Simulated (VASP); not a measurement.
Calculation: HSE06 screened hybrid, VASP's PBE PAW potentials (set 64) (plane waves; VASP 6.6.1).

VASP ran on this input.

### INCAR
```
ALGO = Normal   ! blocked Davidson
ISYM = 0
GGA = PE
LHFCALC = T
LMAXMIX = 4   ! l cut-off of mixed one-centre charges
LREAL = Auto   ! projection in real space or not
NELECT = 638.0
LWAVE = F
NELM = 50   ! most electronic steps
EDIFF = 1E-5
AEXX = 0.25
LCHARG = F
SIGMA = 0.05   ! width (eV)
ENCUT = 400
HFSCREEN = 0.2   ! 1/Angstrom
ISIF = 0
ISMEAR = 0   ! Gaussian
SYSTEM = InZn35O36
PRECFOCK = Fast
LASPH = T   ! aspherical one-centre terms
PREC = Normal
NELMIN = 4
```

### POSCAR
```
InZn35O36
1
    4.9323206973    -8.5430314063     0.0000000000
    4.9323206973     8.5430314063     0.0000000000
    0.0000000000     0.0000000000    10.5847754337
Zn O In
35 36 1
Direct
  0.2218025963   0.1103028837   0.2503267154
  0.1100867798   0.2198101303   0.0003225174
  0.2220343408   0.1106146803   0.7509207622
  0.1056791910   0.2153660491   0.5017090389
  0.2172925256   0.4419839668   0.2428599295
  0.1100255519   0.5569378355   0.0003076590
  0.2160300172   0.4414115581   0.7568068561
  0.1055475799   0.5568049365   0.5017126866
  0.2218976398   0.7781211510   0.2503268546
  0.1111490426   0.8888955295   0.0009979368
  0.2220638063   0.7780882862   0.7509628538
  0.1110578929   0.8887336669   0.5007148577
  0.5562204293   0.1114463560   0.2492249906
  0.4431955110   0.2199206923   0.0003841002
  0.5559742566   0.1113179940   0.7510527018
  0.4428243404   0.2155768104   0.5017436262
  0.5576856338   0.4420749019   0.2429564789
  0.4444008652   0.5555767366   0.0030862788
  0.5585059901   0.4414438273   0.7566562878
  0.5579122709   0.7823273114   0.2430547883
  0.4432350743   0.8899508170   0.0004360638
  0.5586254195   0.7837851094   0.7566633990
  0.4429373710   0.8939442173   0.5017580827
  0.8885101132   0.1113486217   0.2492740872
  0.7778480888   0.2222678188   0.0001563095
  0.8887775646   0.1112483415   0.7509901326
  0.7776623764   0.2220384719   0.5011611034
  0.8885023783   0.4438730471   0.2492141306
  0.7800947926   0.5568544609   0.0003863670
  0.8887404933   0.4442304400   0.7508853465
  0.7838196735   0.5569027343   0.5017365249
  0.8897399079   0.7781992127   0.2503310129
  0.7801514589   0.8899450598   0.0003815628
  0.8895361799   0.7780748286   0.7511035804
  0.7840937242   0.8935972536   0.5018554679
  0.2224046439   0.1116585503   0.4403357916
  0.1103875088   0.2203882225   0.1895700353
  0.2220199914   0.1105787967   0.9395545908
  0.1118311156   0.2230815103   0.6901472379
  0.2106564382   0.4385920169   0.4359412525
  0.1103709650   0.5566400625   0.1895394540
  0.2222194588   0.4444409350   0.9442242200
  0.1117620008   0.5554669629   0.6901543138
  0.2224721288   0.7772709207   0.4403494621
  0.1111777956   0.8888843786   0.1904505856
  0.2220634347   0.7780738419   0.9396070012
  0.1111626555   0.8889061904   0.6895916829
  0.5568319910   0.1117651082   0.4388266390
  0.4432553800   0.2204339146   0.1895949816
  0.5558248640   0.1112629873   0.9396027495
  0.4447234716   0.2230502724   0.6902088402
  0.5605769989   0.4389489489   0.4360425698
  0.4442211068   0.5554680203   0.1960843119
  0.5555046081   0.4445010647   0.9441354917
  0.4442518006   0.5555053113   0.6990761176
  0.5607803344   0.7883819885   0.4360972086
  0.4434279950   0.8895043743   0.1896645814
  0.5555852095   0.7776973825   0.9441226790
  0.4447423902   0.8883561723   0.6902350430
  0.8879216935   0.1114282363   0.4388599631
  0.7778184427   0.2222642854   0.1893805335
  0.8888284966   0.1112236933   0.9395110561
  0.7778618026   0.2222447617   0.6901197907
  0.8877506224   0.4428846042   0.4388187511
  0.7793471780   0.5566783583   0.1896342264
  0.8887552291   0.4442500557   0.9394626516
  0.7769000124   0.5554683764   0.6902415963
  0.8882064221   0.7773401593   0.4403457463
  0.7795003355   0.8894848437   0.1896226591
  0.8894747470   0.7780415969   0.9397009799
  0.7770539585   0.8882179420   0.6902920749
  0.4436378943   0.5552034142   0.4990440378
```

File KPOINTS:
```
K-points
0
Gamma
  1 1 1
0 0 0
```

POTCAR, in this order: Zn O In (PBE.64 set). Program: vasp_gam. Read from the step before: WAVECAR.

The run wrote:

OUTCAR:
```
 ion  position               nearest neighbor table
   1  0.222  0.110  0.250-  45 1.99  49 2.00  37 2.00  36 2.01
   2  0.110  0.220  0.000-  38 2.00  62 2.00  37 2.00  42 2.01
   3  0.222  0.111  0.751-  38 2.00  47 2.00  51 2.01  39 2.01
   4  0.106  0.215  0.502-  60 1.98  36 1.99  39 2.00  40 2.03  72 3.34
   5  0.217  0.442  0.243-  41 1.98  37 1.98  53 2.00  40 2.04  72 3.33
   6  0.110  0.557  0.000-  46 2.00  66 2.00  41 2.00  42 2.01
   7  0.216  0.441  0.757-  42 1.98  43 1.99  39 1.99  55 2.04  72 3.35
   8  0.106  0.557  0.502-  64 1.98  44 1.99  43 2.00  40 2.03  72 3.34
   9  0.222  0.778  0.250-  45 2.00  57 2.00  41 2.00  44 2.01
  10  0.111  0.889  0.001-  70 2.00  38 2.00  46 2.00  45 2.01
  11  0.222  0.778  0.751-  46 2.00  47 2.00  43 2.01  59 2.01
  12  0.111  0.889  0.501-  47 2.00  68 2.01  44 2.01  36 2.01
  13  0.556  0.111  0.249-  61 2.00  57 2.00  49 2.00  48 2.01
  14  0.443  0.220  0.000-  38 2.00  50 2.00  49 2.00  54 2.01
  15  0.556  0.111  0.751-  50 2.00  63 2.00  59 2.01  51 2.01
  16  0.443  0.216  0.502-  48 1.98  36 1.99  51 2.00  52 2.03  72 3.35
  17  0.558  0.442  0.243-  49 1.98  65 1.98  53 2.00  52 2.04  72 3.33
  18  0.444  0.556  0.003-  58 2.00  42 2.00  54 2.00  53 2.04
  19  0.559  0.441  0.757-  54 1.99  67 1.99  51 1.99  55 2.04  72 3.35
  20  0.558  0.782  0.243-  69 1.98  57 1.98  53 2.00  56 2.04  72 3.33
  21  0.443  0.890  0.000-  46 2.00  50 2.00  57 2.00  58 2.01
  22  0.559  0.784  0.757-  58 1.98  71 1.99  59 1.99  55 2.04  72 3.35
  23  0.443  0.894  0.502-  48 1.98  44 1.99  59 2.00  56 2.03  72 3.35
  24  0.889  0.111  0.249-  61 2.00  69 2.00  37 2.00  60 2.01
  25  0.778  0.222  0.000-  50 2.00  66 2.00  62 2.00  61 2.00
  26  0.889  0.111  0.751-  62 2.00  63 2.00  71 2.01  39 2.01
  27  0.778  0.222  0.501-  48 2.00  64 2.00  60 2.00  63 2.00
  28  0.889  0.444  0.249-  61 2.00  41 2.00  65 2.00  64 2.01
  29  0.780  0.557  0.000-  70 2.00  66 2.00  65 2.00  54 2.01
  30  0.889  0.444  0.751-  66 2.00  63 2.00  43 2.01  67 2.01
  31  0.784  0.557  0.502-  64 1.98  68 1.99  67 2.00  52 2.03  72 3.35
  32  0.890  0.778  0.250-  45 2.00  65 2.00  69 2.00  68 2.01
  33  0.780  0.890  0.000-  70 2.00  62 2.00  69 2.00  58 2.01
  34  0.890  0.778  0.751-  70 2.00  47 2.00  71 2.01  67 2.01
  35  0.784  0.894  0.502-  60 1.98  68 1.99  71 2.00  56 2.03  72 3.35
  36  0.222  0.112  0.440-  16 1.99   4 1.99  12 2.01   1 2.01
  37  0.110  0.220  0.190-   5 1.98  24 2.00   1 2.00   2 2.00
  38  0.222  0.111  0.940-   2 2.00  14 2.00   3 2.00  10 2.00
  39  0.112  0.223  0.690-   7 1.99   4 2.00   3 2.01  26 2.01
  40  0.211  0.439  0.436-   4 2.03   8 2.03   5 2.04  72 2.10
  41  0.110  0.557  0.190-   5 1.98  28 2.00   9 2.00   6 2.00
  42  0.222  0.444  0.944-   7 1.98  18 2.00   2 2.01   6 2.01
  43  0.112  0.555  0.690-   7 1.99   8 2.00  11 2.01  30 2.01
  44  0.222  0.777  0.440-   8 1.99  23 1.99  12 2.01   9 2.01
  45  0.111  0.889  0.190-   1 1.99  32 2.00   9 2.00  10 2.01
  46  0.222  0.778  0.940-   6 2.00  21 2.00  11 2.00  10 2.00
  47  0.111  0.889  0.690-  12 2.00  34 2.00   3 2.00  11 2.00
  48  0.557  0.112  0.439-  16 1.98  23 1.98  27 2.00  13 2.01
  49  0.443  0.220  0.190-  17 1.98   1 2.00  13 2.00  14 2.00
  50  0.556  0.111  0.940-  15 2.00  14 2.00  21 2.00  25 2.00
  51  0.445  0.223  0.690-  19 1.99  16 2.00   3 2.01  15 2.01
  52  0.561  0.439  0.436-  31 2.03  16 2.03  17 2.04  72 2.10
  53  0.444  0.555  0.196-  17 2.00  20 2.00   5 2.00  18 2.04
  54  0.556  0.445  0.944-  19 1.99  18 2.00  14 2.01  29 2.01
  55  0.444  0.556  0.699-   7 2.04  22 2.04  19 2.04  72 2.12
  56  0.561  0.788  0.436-  35 2.03  23 2.03  20 2.04  72 2.10
  57  0.443  0.890  0.190-  20 1.98  13 2.00   9 2.00  21 2.00
  58  0.556  0.778  0.944-  22 1.98  18 2.00  33 2.01  21 2.01
  59  0.445  0.888  0.690-  22 1.99  23 2.00  11 2.01  15 2.01
  60  0.888  0.111  0.439-   4 1.98  35 1.98  27 2.00  24 2.01
  61  0.778  0.222  0.189-  13 2.00  28 2.00  24 2.00  25 2.00
  62  0.889  0.111  0.940-  26 2.00   2 2.00  33 2.00  25 2.00
  63  0.778  0.222  0.690-  27 2.00  26 2.00  15 2.00  30 2.00
  64  0.888  0.443  0.439-   8 1.98  31 1.98  27 2.00  28 2.01
  65  0.779  0.557  0.190-  17 1.98  28 2.00  32 2.00  29 2.00
  66  0.889  0.444  0.939-  30 2.00   6 2.00  29 2.00  25 2.00
  67  0.777  0.555  0.690-  19 1.99  31 2.00  34 2.01  30 2.01
  68  0.888  0.777  0.440-  35 1.99  31 1.99  12 2.01  32 2.01
  69  0.780  0.889  0.190-  20 1.98  24 2.00  32 2.00  33 2.00
  70  0.889  0.778  0.940-  29 2.00  33 2.00  34 2.00  10 2.00
  71  0.777  0.888  0.690-  22 1.99  35 2.00  34 2.01  26 2.01
  72  0.444  0.555  0.499-  40 2.10  56 2.10  52 2.10  55 2.12   5 3.33  20 3.33  17 3.33   8 3.34
                             4 3.34  23 3.35  16 3.35  31 3.35  35 3.35   7 3.35  22 3.35  19 3.35
 Subroutine IBZKPT returns following result:
...
```

OSZICAR:
```
       N       E                     dE             d eps       ncg     rms          rms(c)
DAV:   1    -0.412553654364E+03   -0.41255E+03   -0.23534E+01   939   0.436E+01    0.102E+01
DAV:   2    -0.412436767727E+03    0.11689E+00   -0.12001E+01   936   0.144E+01    0.397E+00
DAV:   3    -0.412469836873E+03   -0.33069E-01   -0.94938E-01  1005   0.426E+00    0.236E+00
DAV:   4    -0.412473893808E+03   -0.40569E-02   -0.15875E-01   888   0.971E-01    0.130E+00
DAV:   5    -0.412469174058E+03    0.47198E-02   -0.71696E-03   978   0.367E-01    0.760E-01
DAV:   6    -0.412467056069E+03    0.21180E-02   -0.14441E-03  1122   0.179E-01    0.442E-01
DAV:   7    -0.412466524365E+03    0.53170E-03   -0.11519E-03   888   0.886E-02    0.260E-01
DAV:   8    -0.412466332969E+03    0.19140E-03   -0.18373E-04   870   0.450E-02    0.150E-01
DAV:   9    -0.412466265522E+03    0.67447E-04   -0.75133E-05   825   0.484E-02    0.857E-02
DAV:  10    -0.412466244932E+03    0.20590E-04   -0.54523E-05   843   0.215E-02    0.513E-02
DAV:  11    -0.412466236056E+03    0.88765E-05   -0.10391E-05   537   0.150E-02
   1 F= -.41246624E+03 E0= -.41246624E+03  d E =-.580537E-13
```

### OUTCAR
```
------------------------ aborting loop because EDIFF is reached ----------------------------------------
  volume of cell :      892.02
      direct lattice vectors                 reciprocal lattice vectors
     4.932320697 -8.543031406  0.000000000     0.101372159 -0.058527234  0.000000000
     4.932320697  8.543031406  0.000000000     0.101372159  0.058527234  0.000000000
     0.000000000  0.000000000 10.584775434     0.000000000  0.000000000  0.094475316
  FREE ENERGIE OF THE ION-ELECTRON SYSTEM (eV)
  ---------------------------------------------------
  free  energy   TOTEN  =      -412.4662360560 eV

  energy  without entropy=     -412.4662360560  energy(sigma->0) =     -412.46623606

  exchange ACFDT corr.  =         0.00000000  see jH, gK, PRB 81, 115126
```
(Selected blocks of OUTCAR.)

The cell is charged, with a uniform compensating background. The supercell is sampled at Γ alone, which is coarse: total energies, pressure and levels can be off, energies of defects by several tenths of an eV.

The cell is a supercell with a defect, built from ZnO (wurtzite): In_Zn, charge +1. The cell's shape comes from a PBE relaxation. The run is not spin-polarised, so no state with unpaired spins was tried.
